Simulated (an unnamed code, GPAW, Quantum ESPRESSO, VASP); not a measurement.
**One structure in several programs: InF3 (R-3c, 8 atoms in the cell)**

Self-consistent single point.

```
InF3
1.0
    2.60214     1.50235     4.90751
   -2.60214     1.50235     4.90751
    0.00000    -3.00469     4.90751
In F
2 6
Direct
  0.50000   0.50000   0.50000
  0.00000   0.00000   0.00000
  0.39571   0.75000   0.10429
  0.60429   0.25000   0.89571
  0.10429   0.39571   0.75000
  0.89571   0.60429   0.25000
  0.75000   0.10429   0.39571
  0.25000   0.89571   0.60429
```

Shared settings, as the unnamed code writes them: kpoints.mp_grid.grid = 6 6 6; scf.occupations.method = fermi_dirac; scf.occupations.width = 0.05 eV. Potentials and cutoffs stand in the table.

```json
[
 {"code": "GPAW", "model": "LDA (Perdew-Wang 92), GPAW PAW datasets LDA (gpaw-data 1.0.1)", "pressure (GPa)": "–", "largest force (eV/Å)": "0.226", "gap on the mesh (eV)": "4.004", "cutoff": "950 eV"},
 {"code": "Quantum ESPRESSO", "model": "LDA (PZ), GBRV 1.5 ultrasoft (LDA) pseudopotentials", "pressure (GPa)": "-5.92", "largest force (eV/Å)": "0.257", "gap on the mesh (eV)": "3.975", "cutoff": "40 Ry"},
 {"code": "VASP", "model": "LDA (PZ), VASP's LDA PAW potentials (set 64)", "pressure (GPa)": "-13.08", "largest force (eV/Å)": "0.189", "gap on the mesh (eV)": "–", "cutoff": "400 eV"},
 {"code": "unnamed code", "model": "LDA (PW92), PAW files made with PBE", "pressure (GPa)": "–", "largest force (eV/Å)": "0.204", "gap on the mesh (eV)": "–", "cutoff": "default"}
]
```

A dash marks a value that is not listed here.

Gaps are read on the mesh.

The largest force agrees over the programs within 0.068 eV/Å.

The unnamed code's pressure, listed below for the 5 5 5 mesh, is given at a fixed set of plane waves, as the other plane-wave codes print theirs; with its correction for the finite basis it is -4.19 GPa (the shift shows how far the cutoff is from converged). The pressure of GPAW is left out: its cutoff lies under the one at which its stress was checked. The same LDA comes in different parametrisations, which differ slightly.

On the base mesh (5 5 5) the same programs gave: GPAW gap on the mesh 4.027 eV; the unnamed code pressure -5.14 GPa, gap on the mesh 4.036 eV; Quantum ESPRESSO pressure -5.92 GPa, gap on the mesh 3.998 eV; VASP pressure -13.11 GPa.

VASP's run is marked for a possible Pulay error in its stress at this cutoff; no cutoff test was made.

The starting cell comes from a database of computed structures (which also holds hypothetical and non-ambient phases and stackings), without a prior relaxation at this level.

Left out of this page: CP2K (unsound by tests on forces, stress, charge or solver warnings); SIESTA (not drawn, or without a comparable value).

Keys are those of the unnamed code.
